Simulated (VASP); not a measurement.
# LuAs (zincblende type) (F-43m) in VASP: a series of runs

Runs on LuAs (zincblende type). Level: LDA. Tasks: single point.

Program: VASP 6.6.1. These are calculated values, not measurements. Logs are shortened: lines on timing, memory, paths and dates and some standing lists are left out, and cuts for length are marked.

### 1 The cell of the first run

The structure is cubic, space group F-43m (No. 216). Conventional cell: a = 4.981 Å, b = 4.981 Å, c = 4.981 Å, α = 90.00°, β = 90.00°, γ = 90.00°. Lu (site symmetry -43m) has 4 As at 2.16 Å within 2.9 Å. Within 2.9 Å of As (site symmetry -43m) lie 4 Lu at 2.16 Å.

### 2 Single point, LDA (15.45 Å³/atom)

The input, INCAR:

```
ALGO = Normal ; EDIFF = 1E-6
ENCUT = 520 ; GGA = CA
ISIF = 2 ; ISMEAR = -1
LASPH = T ; LCHARG = T
LELF = T ; LREAL = F
LVHAR = T ; LWAVE = F
NBANDS = 22 ; NELM = 80
PREC = Accurate ; SIGMA = 0.05
```

The input, KPOINTS:

```
k-points
0
Gamma
  11 11 11
```

The input, POSCAR:

```
LuAs
1.0
    0.0000000000      2.4906942427      2.4906942427
    2.4906942427      0.0000000000      2.4906942427
    2.4906942427      2.4906942427      0.0000000000
Lu As
1 1
Direct
    0.0000000000      0.0000000000      0.0000000000
    0.2500000000      0.2500000000      0.2500000000
```

Potentials or basis: VASP PAW PBE potentials, release 64 (Lu, As).

Started as:

```
$ cat potpaw_PBE.64/Lu/POTCAR potpaw_PBE.64/As/POTCAR > POTCAR
$ mpirun -np 1 vasp_std > vasp.out
```

OUTCAR:

```text
EDIFF = 1E-6
   ENCUT = 520
   GGA = CA
   ISIF = 2
   ISMEAR = -1
   LASPH = T
   LREAL = F
   NELM = 80
   PREC = Accurate

 ion  position               nearest neighbor table
   1  0.000  0.000  0.000-   2 2.16   2 2.16   2 2.16   2 2.16
   2  0.250  0.250  0.250-   1 2.16   1 2.16   1 2.16   1 2.16

  LATTYP: Found a face centered cubic cell.
 ALAT       =     4.9813884854

  Lattice vectors:

 A1 = (   0.0000000000,   2.4906942427,   2.4906942427)
 A2 = (   2.4906942427,   0.0000000000,   2.4906942427)
 A3 = (   2.4906942427,   2.4906942427,   0.0000000000)

Analysis of symmetry for initial positions (statically):
=====================================================================
 Subroutine PRICEL returns:
 Original cell was already a primitive cell.

 Routine SETGRP: Setting up the symmetry group for a
 face centered cubic supercell.

 Subroutine GETGRP returns: Found 24 space group operations
 (whereof 24 operations were pure point group operations)
 out of a pool of 48 trial point group operations.

The static configuration has the point symmetry T_d .

Analysis of symmetry for dynamics (positions and initial velocities):
=====================================================================
 Subroutine PRICEL returns:
 Original cell was already a primitive cell.

 Routine SETGRP: Setting up the symmetry group for a
 face centered cubic supercell.

 Subroutine GETGRP returns: Found 24 space group operations
 (whereof 24 operations were pure point group operations)
 out of a pool of 48 trial point group operations.

The dynamic configuration has the point symmetry T_d .

 Subroutine INISYM returns: Found 24 space group operations
 (whereof 24 operations are pure point group operations),
 and found     1 'primitive' translations

----------------------------------------------------------------------------------------

                                     Primitive cell

  volume of cell :      30.9023

  direct lattice vectors                    reciprocal lattice vectors
     0.000000000  2.490694243  2.490694243    -0.200747242  0.200747242  0.200747242
     2.490694243  0.000000000  2.490694243     0.200747242 -0.200747242  0.200747242
     2.490694243  2.490694243  0.000000000     0.200747242  0.200747242 -0.200747242

  length of vectors
     3.522373578  3.522373578  3.522373578     0.347704423  0.347704423  0.347704423

  position of ions in fractional coordinates (direct lattice)
     0.000000000  0.000000000  0.000000000
     0.250000000  0.250000000  0.250000000

  ion indices of the primitive-cell ions
   primitive index   ion index
                 1           1
                 2           2

----------------------------------------------------------------------------------------

 KPOINTS: k-points

Automatic generation of k-mesh.
 Grid dimensions read from file:
 generate k-points for:   11   11   11

 Generating k-lattice:

  Cartesian coordinates                     Fractional coordinates (reciprocal lattice)
    -0.018249749  0.018249749  0.018249749     0.090909091  0.000000000  0.000000000
     0.018249749 -0.018249749  0.018249749     0.000000000  0.090909091  0.000000000
     0.018249749  0.018249749 -0.018249749     0.000000000  0.000000000  0.090909091

  Length of vectors
     0.031609493  0.031609493  0.031609493

  Shift w.r.t. Gamma in fractional coordinates (k-lattice)
     0.000000000  0.000000000  0.000000000

 Subroutine IBZKPT returns following result:
 ===========================================

 Found     56 irreducible k-points:

 Following reciprocal coordinates:
            Coordinates               Weight
  0.000000  0.000000  0.000000      1.000000
  0.090909  0.000000  0.000000      8.000000
  0.181818  0.000000  0.000000      8.000000
  0.272727  0.000000  0.000000      8.000000
  0.363636  0.000000  0.000000      8.000000
  0.454545  0.000000  0.000000      8.000000
[... 16 lines left out ...]
 -0.272727  0.181818  0.000000     24.000000
 -0.181818  0.181818  0.000000     12.000000
 [... further k-points ...]
   k-points           NKPTS =     56   k-points in BZ     NKDIM =     56   number of bands    NBANDS=     22
   number of dos      NEDOS =    301   number of ions     NIONS =      2
   total plane-waves  NPLWV =  21952
   dimension x,y,z NGX =    28 NGY =   28 NGZ =   28
   dimension x,y,z NGXF=    56 NGYF=   56 NGZF=   56
   ions per type =               1   1
   NGX,Y,Z   is equivalent  to a cutoff of  13.22, 13.22, 13.22 a.u.
   NGXF,Y,Z  is equivalent  to a cutoff of  26.43, 26.43, 26.43 a.u.
 SYSTEM =  unknown system
   PREC   = accura    normal or accurate (medium, high low for compatibility)
   ISTART =      0    job   : 0-new  1-cont  2-samecut
   ICHARG =      2    charge: 1-file 2-atom 10-const
   ISPIN  =      1    spin polarized calculation?
   LNONCOLLINEAR =      F non collinear calculations
   LSORBIT =      F    spin-orbit coupling
   LASPH  =      T    aspherical Exc in radial PAW
   ENCUT  =  520.0 eV  38.22 Ry    6.18 a.u.   6.55  6.55  6.55*2*pi/ulx,y,z
   NELM   =     80;   NELMIN=  2; NELMDL= -5     # of ELM steps
   EDIFF  = 0.1E-05   stopping-criterion for ELM
   LREAL  =      F    real-space projection
[... 7 lines left out ...]
   TEBEG  =    0.0;   TEEND  =   0.0 temperature during run
   PSTRESS=    0.0 pullay stress
   NELECT =      30.0000    total number of electrons
   NUPDOWN=      -1.0000    fix difference up-down
   EMIN   =  10.00;   EMAX   =-10.00  energy-range for DOS
   EFERMI =   0.00;   METHOD = LEGACY
   ISMEAR =    -1;   SIGMA  =   0.05  broadening in eV -4-tet -1-fermi 0-gaus
   EFERMI_NEDOS =   21; number of points for ismear=-14 and -15
   IALGO  =     38    algorithm
   IMIX   =      4    mixing-type and parameters
     AMIX     =   0.40;   BMIX     =  1.00
     AMIX_MAG =   1.60;   BMIX_MAG =  1.00
  volume/ion in A,a.u.               =      15.45       104.27
  Fermi-wavevector in a.u.,A,eV,Ry     =   1.621007  3.063259 35.751526  2.627663
  Thomas-Fermi vector in A             =   2.714853
   LORBIT       =      0    0 simple, 1 ext, 2 COOP (PROOUT), +10 PAW based schemes
   GGA     = CA    functional components
   LHFCALC =     F    Hartree Fock is set to
   AEXX    =    0.0000 exact exchange contribution
   IVDW    =     0    specifies the selected vdW correction
   LEPSILON=     F    determine dielectric tensor
   LRPA    =     F    only Hartree local field effects (RPA)
 non-spin polarized calculation
  energy-cutoff  :      520.00
  volume of cell :       30.90
 maximum number of plane-waves:       869
 NGX is ok and might be reduce to    28
   NGX = 13   NGY = 13   NGZ = 13

 number of electron      29.9999998 magnetization

 Free energy of the ion-electron system (eV)
  ---------------------------------------------------
  ext. energy  EPLUGINS =         0.00000000
  ---------------------------------------------------
  free energy    TOTEN  =        -5.23442360 eV

  energy without entropy =       -5.22980665  energy(sigma->0) =       -5.23211512

 E-fermi :   5.8115     XC(G=0): -12.8790

 val. band max:        5.7906084815   @ k =  -0.4545   0.4545   0.0000
 cond. band min:       5.8652080019   @ k =  -0.4545   0.4545   0.0000
 fundamental gap:      0.0745995203
 Fermi energy:         5.8115349577

 k-point     1 :       0.0000    0.0000    0.0000
  band No.  band energies     occupation
      1     -49.2308      2.00000
      2     -20.2742      2.00000
      3     -20.2742      2.00000
      4     -20.2742      2.00000
      5      -7.4050      2.00000
      6       1.0724      2.00000
[... 14 lines left out ...]
     21      15.0967      0.00000
     22      19.8006      0.00000

 k-point     2 :       0.0909    0.0000    0.0000
  band No.  band energies     occupation
      1     -49.2269      2.00000
      2     -20.3544      2.00000
      3     -20.2843      2.00000
      4     -20.2843      2.00000
      5      -7.2065      2.00000
      6       1.0378      2.00000
[... 14 lines left out ...]
     21      15.6066      0.00000
     22      20.2636      0.00000

 k-point     3 :       0.1818    0.0000    0.0000
  band No.  band energies     occupation
      1     -49.2163      2.00000
      2     -20.5619      2.00000
      3     -20.3112      2.00000
      4     -20.3112      2.00000
      5      -6.6776      2.00000
      6       0.9696      2.00000
[... 14 lines left out ...]
     21      16.8119      0.00000
     22      17.8844      0.00000

 k-point     4 :       0.2727    0.0000    0.0000
  band No.  band energies     occupation
      1     -49.2025      2.00000
      2     -20.8188      2.00000
      3     -20.3462      2.00000
      4     -20.3462      2.00000
      5      -5.9983      2.00000
      6       0.9564      2.00000
[... 14 lines left out ...]
     21      17.0083      0.00000
     22      17.0083      0.00000

 k-point     5 :       0.3636    0.0000    0.0000
  band No.  band energies     occupation
      1     -49.1897      2.00000
      2     -21.0420      2.00000
      3     -20.3780      2.00000
      4     -20.3780      2.00000
      5      -5.4039      2.00000
      6       1.0776      2.00000
[... 417 lines left out ...]
 k-point    22 :      -0.3636    0.1818    0.0000
  band No.  band energies     occupation
      1     -49.1775      2.00000
      2     -21.0858      2.00000
      3     -20.5760      2.00000
      4     -20.4195      2.00000
      5      -4.7123      2.00000
      6       1.0416      2.00000
[... 14 lines left out ...]
     21      15.4374      0.00000
     22      19.2501      0.00000

 k-point    23 :      -0.2727    0.1818    0.0000
  band No.  band energies     occupation
      1     -49.1860      2.00000
      2     -20.9669      2.00000
      3     -20.5470      2.00000
      4     -20.3792      2.00000
      5      -5.1260      2.00000
      6       0.9322      2.00000
[... 14 lines left out ...]
     21      17.0438      0.00000
     22      17.3719      0.00000

 k-point    24 :      -0.1818    0.1818    0.0000
  band No.  band energies     occupation
      1     -49.1978      2.00000
      2     -20.8115      2.00000
      3     -20.4733      2.00000
      4     -20.3401      2.00000
      5      -5.7271      2.00000
      6       0.8614      2.00000
[... 14 lines left out ...]
     21      16.6336      0.00000
     22      18.8834      0.00000

 [... further k-points ...]

------------------------ aborting loop because EDIFF is reached ----------------------------------------

  FORCE on cell =-STRESS in cart. coord.  units (eV):
  Direction    XX          YY          ZZ          XY          YZ          ZX
  --------------------------------------------------------------------------------------
  -------------------------------------------------------------------------------------
  Total       24.7674524     24.7674524     24.7674524      0.0000000      0.0000000     -0.0000000
  in kB     1284.1054039   1284.1054039   1284.1054039      0.0000000      0.0000000     -0.0000000
  external PRESSURE =    1284.1054039 kB  Pullay stress =       0.0000000 kB

 VOLUME and BASIS-vectors are now :
 -----------------------------------------------------------------------------
  energy-cutoff  :      520.00
  volume of cell :       30.90
      direct lattice vectors                 reciprocal lattice vectors
     0.000000000  2.490694243  2.490694243    -0.200747242  0.200747242  0.200747242
     2.490694243  0.000000000  2.490694243     0.200747242 -0.200747242  0.200747242
     2.490694243  2.490694243  0.000000000     0.200747242  0.200747242 -0.200747242

 POSITION                                       TOTAL-FORCE (eV/Angst)
 -----------------------------------------------------------------------------------
      0.00000      0.00000      0.00000         0.000000      0.000000      0.000000
      1.24535      1.24535      1.24535        -0.000000     -0.000000     -0.000000
 -----------------------------------------------------------------------------------
    total drift:                                0.000001      0.000001      0.000001

  FREE ENERGIE OF THE ION-ELECTRON SYSTEM (eV)
  ---------------------------------------------------
  free  energy   TOTEN  =        -5.2344235957 eV

  energy  without entropy=       -5.2298066510  energy(sigma->0) =       -5.23211512
```

Run time: 82 s. Hardware: 1 thread of Intel Xeon 8259CL, shared host; peak memory 0.18 GiB.

What came out:

```
Free energy            : -5.2344 eV
Pressure               : 128.4 GPa
Band gap on the k mesh : zero (bands 15 and 16 overlap by 0.50 eV)
```

Caveat: the cell stands under pressure; semilocal functionals underestimate gaps, and a narrow one can read as zero; the PAW data sets were made with another functional, which shifts forces and pressure a little; spin-orbit coupling is left out, which moves the levels of the heavy elements.

### 3 Single point, LDA (15.45 Å³/atom)

The input, INCAR:

```
SYSTEM = LuAs
ALGO = Normal
EDIFF = 1E-6
ENCUT = 520
GGA = CA
ISIF = 2
ISMEAR = -1
LASPH = .TRUE.
LCHARG = .FALSE.
LREAL = .FALSE.
LWAVE = .FALSE.
NBANDS = 22
NELM = 60
PREC = Accurate
SIGMA = 0.05
```

The input, KPOINTS:

```
k-points
0
G
  11 11 11
  0 0 0
```

POSCAR is that of step 2.

Potentials or basis: VASP PAW PBE potentials, release 64 (Lu, As).

Started as:

```
$ cat potpaw_PBE.64/Lu/POTCAR potpaw_PBE.64/As/POTCAR > POTCAR
$ mpirun -np 1 vasp_std > vasp.out
```

OUTCAR:

```text
SYSTEM = LuAs
   EDIFF = 1E-6
   ENCUT = 520
   GGA = CA
   ISIF = 2
   ISMEAR = -1
   LASPH = .TRUE.
   LREAL = .FALSE.
   NELM = 60
   PREC = Accurate

 ion  position               nearest neighbor table
   1  0.000  0.000  0.000-   2 2.16   2 2.16   2 2.16   2 2.16
   2  0.250  0.250  0.250-   1 2.16   1 2.16   1 2.16   1 2.16

  LATTYP: Found a face centered cubic cell.
 ALAT       =     4.9813884854

  Lattice vectors:

 A1 = (   0.0000000000,   2.4906942427,   2.4906942427)
 A2 = (   2.4906942427,   0.0000000000,   2.4906942427)
 A3 = (   2.4906942427,   2.4906942427,   0.0000000000)

Analysis of symmetry for initial positions (statically):
=====================================================================
 Subroutine PRICEL returns:
 Original cell was already a primitive cell.

 Routine SETGRP: Setting up the symmetry group for a
 face centered cubic supercell.

 Subroutine GETGRP returns: Found 24 space group operations
 (whereof 24 operations were pure point group operations)
 out of a pool of 48 trial point group operations.

The static configuration has the point symmetry T_d .

Analysis of symmetry for dynamics (positions and initial velocities):
[... 155 lines left out ...]
  free energy    TOTEN  =        -5.23442360 eV

  energy without entropy =       -5.22980665  energy(sigma->0) =       -5.23211512

 E-fermi :   5.8115     XC(G=0): -12.8790

 val. band max:        5.7906084815   @ k =  -0.4545   0.4545   0.0000
 cond. band min:       5.8652080019   @ k =  -0.4545   0.4545   0.0000
 fundamental gap:      0.0745995203
 Fermi energy:         5.8115349577

 k-point     1 :       0.0000    0.0000    0.0000
  band No.  band energies     occupation
      1     -49.2308      2.00000
      2     -20.2742      2.00000
      3     -20.2742      2.00000
      4     -20.2742      2.00000
      5      -7.4050      2.00000
      6       1.0724      2.00000
[... 589 lines left out ...]
     21      16.6336      0.00000
     22      18.8834      0.00000

 [... further k-points ...]

------------------------ aborting loop because EDIFF is reached ----------------------------------------

  FORCE on cell =-STRESS in cart. coord.  units (eV):
  Direction    XX          YY          ZZ          XY          YZ          ZX
  --------------------------------------------------------------------------------------
  -------------------------------------------------------------------------------------
  Total       24.7674524     24.7674524     24.7674524      0.0000000      0.0000000     -0.0000000
  in kB     1284.1054039   1284.1054039   1284.1054039      0.0000000      0.0000000     -0.0000000
  external PRESSURE =    1284.1054039 kB  Pullay stress =       0.0000000 kB

 VOLUME and BASIS-vectors are now :
 -----------------------------------------------------------------------------
  energy-cutoff  :      520.00
  volume of cell :       30.90
      direct lattice vectors                 reciprocal lattice vectors
     0.000000000  2.490694243  2.490694243    -0.200747242  0.200747242  0.200747242
     2.490694243  0.000000000  2.490694243     0.200747242 -0.200747242  0.200747242
     2.490694243  2.490694243  0.000000000     0.200747242  0.200747242 -0.200747242

 POSITION                                       TOTAL-FORCE (eV/Angst)
 -----------------------------------------------------------------------------------
      0.00000      0.00000      0.00000         0.000000      0.000000      0.000000
      1.24535      1.24535      1.24535        -0.000000     -0.000000     -0.000000
 -----------------------------------------------------------------------------------
    total drift:                                0.000001      0.000001      0.000001

  FREE ENERGIE OF THE ION-ELECTRON SYSTEM (eV)
  ---------------------------------------------------
  free  energy   TOTEN  =        -5.2344235957 eV

  energy  without entropy=       -5.2298066510  energy(sigma->0) =       -5.23211512
```

Run time: 76 s. Hardware: 1 thread of Intel Xeon 8259CL, shared host; peak memory 0.18 GiB.

Results:

- Free energy: -5.2344 eV
- Pressure: 128.4 GPa
- Band gap on the k mesh: zero (bands 15 and 16 overlap by 0.50 eV)

Levels at points of the mesh, in eV from the Fermi level:
```tsv
k point	band 11	band 12	band 13	band 14	band 15	band 16	band 17	band 18	band 19	band 20
(0.00, 0.00, 0.00)	-4.36	-4.36	-3.03	-3.03	-3.03	2.96	2.96	4.93	9.29	9.29
```

Caveat: the cell stands under pressure; semilocal functionals underestimate gaps, and a narrow one can read as zero; the PAW data sets were made with another functional, which shifts forces and pressure a little; spin-orbit coupling is left out, which moves the levels of the heavy elements.

The gap in the log of VASP goes by the Fermi energy; the results here count the filled bands.